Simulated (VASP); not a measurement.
Computed with PBE GGA with D3 dispersion (Becke-Johnson damping), VASP's PBE PAW potentials (set 64) (plane waves; VASP 6.6.1).

Input for VASP

### POSCAR
```
WSe2 on Cu
27.4963830
  0.2385768339   0.0000000000   0.0000000000
 -0.1192884170   0.2066135753   0.0000000000
  0.0000000000   0.0000000000   1.0000000000
Cu W Se
28 4 8
Cart
 -0.1192884170   0.2066135753   0.2766066263
  0.0172826409   0.0493073305   0.3530769327
  0.0516011601   0.0093887586   0.4286436720
 -0.1192884170   0.2066135753   0.5031377223
 -0.0168421946   0.0885566201   0.2752496914
 -0.0000001193   0.1377424524   0.3531411671
  0.0339057202   0.0985981563   0.4301431051
 -0.0170245919   0.0882657696   0.5070203275
 -0.0341750282   0.1769210320   0.2752496914
  0.1022612662   0.0193062467   0.3520060340
  0.0169470389   0.1866777088   0.4301431051
 -0.0343357135   0.1772244179   0.5070203275
  0.0681203199   0.0589838523   0.2755842025
  0.0848774859   0.1083996077   0.3520060340
  0.1192885362   0.0688711229   0.4265469124
  0.0685432924   0.0588139323   0.5034562918
  0.0510172228   0.1477494985   0.2752496914
  0.0679456908   0.1969271145   0.3530769327
  0.1016187413   0.1572312856   0.4286436720
  0.0513603054   0.1477369631   0.5070203275
  0.1534351536   0.0295019947   0.2755842025
  0.1707264988   0.0789077208   0.3520060340
  0.2046453495   0.0399935310   0.4286436720
  0.1533708224   0.0299532596   0.5034562918
  0.1363097773   0.1181277283   0.2755842025
 -0.0852283317   0.1669927057   0.3530769327
 -0.0508527591   0.1279512855   0.4301431051
  0.1359511360   0.1178463834   0.5034562918
  0.0597081308   0.0350008078   0.6571898961
 -0.0000001193   0.1377424524   0.6577218824
  0.1784110571   0.0342085549   0.6571898961
  0.1197457051   0.1374044192   0.6571898961
 -0.0000885678   0.0688153400   0.7179018366
 -0.0001970025   0.0691014636   0.5957572093
 -0.0596480550   0.1722826072   0.7179018366
 -0.0593460474   0.1722334526   0.5957572093
  0.1192885362   0.0688711229   0.7183438789
  0.1192885362   0.0688711229   0.5946082139
  0.0597369807   0.1721289967   0.7179018366
  0.0595434077   0.1718920278   0.5957572093
```

KPOINTS:
```
Automatic mesh
0
Gamma
4 4 1
0 0 0
```

INCAR:
```
ALGO  =  Normal
DIPOL  =  0.5 0.5 0.5
EDIFF  =  1E-6
ENCUT  =  350
GGA  =  PE
IDIPOL  =  3
ISMEAR  =  1
IVDW  =  12
LASPH  =  .TRUE.
LCHARG  =  .FALSE.
LDIPOL  =  .TRUE.
LMAXMIX  =  6
LORBIT  =  11
LREAL  =  Auto
LVHAR  =  .TRUE.
LWAVE  =  .FALSE.
NELM  =  100
NELMIN  =  4
PREC  =  Normal
SIGMA  =  0.1
SYMPREC  =  1E-4
SYSTEM  =  WSe2 on Cu
```

POTCAR, in this order: Cu W Se (PBE.64 set). Program: vasp_std. Read from the step before: WAVECAR.

Output

### OSZICAR
```
       N       E                     dE             d eps       ncg     rms          rms(c)
DAV:   1    -0.184558051007E+03   -0.18456E+03   -0.12496E-02  2720   0.229E+00    0.253E-01
DAV:   2    -0.184710458408E+03   -0.15241E+00   -0.53403E-01  2520   0.134E+01    0.165E+00
DAV:   3    -0.184551723688E+03    0.15873E+00   -0.53128E-01  2412   0.105E+01    0.733E-02
DAV:   4    -0.184552423082E+03   -0.69939E-03   -0.19049E-03  2332   0.494E-01    0.429E-02
DAV:   5    -0.184552470275E+03   -0.47194E-04   -0.60215E-04  2288   0.256E-01    0.206E-02
DAV:   6    -0.184552474886E+03   -0.46104E-05   -0.12965E-04  2136   0.122E-01    0.108E-02
DAV:   7    -0.184552469457E+03    0.54288E-05   -0.19671E-05  2208   0.661E-02    0.429E-03
DAV:   8    -0.184552472112E+03   -0.26550E-05   -0.27112E-05  2020   0.250E-02    0.563E-03
DAV:   9    -0.184552472233E+03   -0.12072E-06   -0.36853E-06  1544   0.154E-02
   1 F= -.20411291E+03 E0= -.20410847E+03  d E =-.133171E-01
```

**OUTCAR**
```
------------------------ aborting loop because EDIFF is reached ----------------------------------------
 Edisp (eV)  -19.56044
  FORCE on cell =-STRESS in cart. coord.  units (eV):
  Direction    XX          YY          ZZ          XY          YZ          ZX
  --------------------------------------------------------------------------------------
  Total       6.36770     6.36770    -2.98987    -0.00006     0.00000    -0.00000
  in kB       9.95588     9.95587    -4.67465    -0.00009     0.00000    -0.00000
  external pressure =        5.08 kB  Pullay stress =        0.00 kB
  volume of cell :     1024.74
      direct lattice vectors                 reciprocal lattice vectors
     6.560000000  0.000000000  0.000000000     0.152439024  0.088010722  0.000000000
    -3.280000000  5.681126000  0.000000000     0.000000000  0.176021444  0.000000000
     0.000000000  0.000000000 27.496383000     0.000000000  0.000000000  0.036368420
 POSITION                                       TOTAL-FORCE (eV/Angst)
 -----------------------------------------------------------------------------------
      0.00000      0.00000      7.60568        -0.000000      0.000000      0.073804
      0.47521      1.35577      9.70834        -0.034364      0.010040     -0.021525
      1.41885      0.25816     11.78615        -0.048063      0.087369     -0.020601
      0.00000      0.00000     13.83447        -0.000000     -0.000000     -0.000811
     -0.46310      2.43499      7.56837        -0.017821      0.004946      0.130989
     -0.00000      3.78742      9.71010        -0.000000      0.000000     -0.038291
      0.93228      2.71109     11.82738         0.054275     -0.019322     -0.115011
     -0.46811      2.42699     13.94123         0.094211     -0.053736     -0.089822
     -0.93969      4.86469      7.56837         0.013194      0.012961      0.130989
      2.81181      0.53085      9.67889         0.014628      0.026514      0.007865
      0.46598      5.13296     11.82738        -0.010404      0.056665     -0.115011
     -0.94411      4.87303     13.94123        -0.093643     -0.054721     -0.089822
      1.87306      1.62184      7.57757        -0.004871      0.000152      0.086385
      2.33382      2.98060      9.67889         0.015648     -0.025925      0.007865
      3.28000      1.89371     11.72850        -0.000000      0.000000      0.092616
      1.88469      1.61717     13.84323         0.007887      0.110374     -0.001669
      1.40279      4.06258      7.56837         0.004627     -0.017907      0.130989
      1.86826      5.41478      9.70834         0.008487     -0.034781     -0.021525
      2.79415      4.32329     11.78615         0.099696     -0.002061     -0.020601
      1.41222      4.06223     13.94123        -0.000569      0.108457     -0.089822
      4.21891      0.81120      7.57757         0.002303     -0.004295      0.086385
      4.69436      2.16968      9.67889        -0.030276     -0.000589      0.007865
      5.62701      1.09968     11.78615        -0.051633     -0.085309     -0.020601
      4.21714      0.82361     13.84323        -0.099530     -0.048357     -0.001669
      3.74803      3.24809      7.57757         0.002568      0.004142      0.086385
     -2.34347      4.59170      9.70834         0.025877      0.024740     -0.021525
     -1.39827      3.51820     11.82738        -0.043871     -0.037343     -0.115011
      3.73816      3.24035     13.84323         0.091643     -0.062017     -0.001669
      1.64176      0.96240     18.07035         0.102767     -0.184261     -0.236710
     -0.00000      3.78742     18.08497        -0.000000      0.000000     -0.359648
      4.90566      0.94061     18.07035         0.108191      0.181129     -0.236710
      3.29257      3.77812     18.07035        -0.210958      0.003131     -0.236710
     -0.00244      1.89217     19.73970        -0.067058     -0.057667      0.275110
     -0.00542      1.90004     16.38117        -0.140828      0.021292      0.011451
     -1.64011      4.73715     19.73970        -0.016413      0.086907      0.275110
     -1.63180      4.73580     16.38117         0.088853      0.111315      0.011451
      3.28000      1.89371     19.75186        -0.000000      0.000000      0.116070
      3.28000      1.89371     16.34958        -0.000000     -0.000000      0.036870
      1.64255      4.73292     19.73970         0.083470     -0.029240      0.275110
      1.63723      4.72641     16.38117         0.051975     -0.132606      0.011451
 -----------------------------------------------------------------------------------
    total drift:                               -0.009214      0.005392     -0.002192
  FREE ENERGIE OF THE ION-ELECTRON SYSTEM (eV)
  ---------------------------------------------------
  free  energy   TOTEN  =      -204.1129082942 eV

  energy  without entropy=     -204.0995912387  energy(sigma->0) =     -204.10846928

 total charge

# of ion       s       p       d       tot
------------------------------------------
    1        0.473   0.334   9.178   9.985
    2        0.461   0.418   9.178  10.056
    3        0.462   0.425   9.178  10.066
    4        0.476   0.354   9.195  10.025
    5        0.473   0.327   9.179   9.979
    6        0.461   0.411   9.183  10.054
    7        0.461   0.423   9.180  10.064
    8        0.463   0.386   9.175  10.024
    9        0.473   0.327   9.179   9.979
   10        0.461   0.418   9.180  10.059
   11        0.461   0.423   9.180  10.064
   12        0.463   0.386   9.175  10.024
   13        0.470   0.333   9.177   9.980
   14        0.461   0.418   9.180  10.059
   15        0.469   0.418   9.186  10.073
   16        0.478   0.356   9.195  10.028
   17        0.473   0.327   9.179   9.979
   18        0.461   0.418   9.178  10.056
   19        0.462   0.425   9.178  10.066
   20        0.463   0.386   9.175  10.024
   21        0.470   0.333   9.177   9.980
   22        0.461   0.418   9.180  10.059
   23        0.462   0.425   9.178  10.066
   24        0.478   0.356   9.195  10.028
   25        0.470   0.333   9.177   9.980
   26        0.461   0.418   9.178  10.056
   27        0.461   0.423   9.180  10.064
   28        0.478   0.356   9.195  10.028
   29        0.531   0.612   4.218   5.361
   30        0.537   0.621   4.232   5.390
   31        0.531   0.612   4.218   5.361
   32        0.531   0.612   4.218   5.361
   33        1.474   2.355   0.071   3.900
   34        1.474   2.334   0.088   3.897
   35        1.474   2.355   0.071   3.900
   36        1.474   2.334   0.088   3.897
   37        1.475   2.352   0.070   3.897
   38        1.479   2.319   0.084   3.882
   39        1.474   2.355   0.071   3.900
   40        1.474   2.334   0.088   3.897
--------------------------------------------------
tot         26.993  31.968 274.587 333.548
```
(Selected blocks of OUTCAR.)

This is a single-point run: the electronic steps converged, but the atoms are not relaxed at these settings, and forces of up to 0.36 eV/Å remain.

The cell is a stack of two materials on one in-plane lattice, with the copper compressed in the plane to fit WSe2.
